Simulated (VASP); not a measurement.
Se (space group P3_121): the measured cell of entry 1534711 of the Crystallography Open Database is

```yaml
crystal:
  lattice:
    - [4.30000, 0.00000, 0.00000]
    - [-2.15000, 3.72391, 0.00000]
    - [0.00000, 0.00000, 4.89000]
  atoms:
    - { symbol: Se, position: [0.21800, 0.00000, 0.33333] }
    - { symbol: Se, position: [0.00000, 0.21800, 0.66667] }
    - { symbol: Se, position: [0.78200, 0.78200, 0.00000] }
```

Method: PBE GGA with D3 dispersion (Becke-Johnson damping), VASP's PBE PAW potentials (set 64) (plane waves; VASP). Settings: 400 eV cut-off, 7×7×5 Γ-centred mesh, tetrahedra with Blöchl corrections, potentials Se.

The calculation is for a static lattice at zero pressure; the measurement, whose temperature isn't given here, holds thermal and zero-point expansion. The entry's conditions were not checked, and both its axes are shorter than those usually reported for trigonal selenium at ambient conditions.

Problem. How far does the relaxed conventional cell lie from the measured one?

Solution. 
```tsv
	measured	computed	difference
a (Å)	4.300	4.077	-5.2 %
c (Å)	4.890	5.132	+4.9 %
V (Å³/atom)	26.10	24.63	-5.6 %
```

Against the cell usually reported at ambient conditions, the computed a and volume would lie further too low, and c less far too high.

The structure comes from a measured Se entry (P3_121) of the Crystallography Open Database, whose conditions weren't checked. It was relaxed first, which changed the volume by -6 %. Symmetry was kept, so distortions that lower it aren't found.
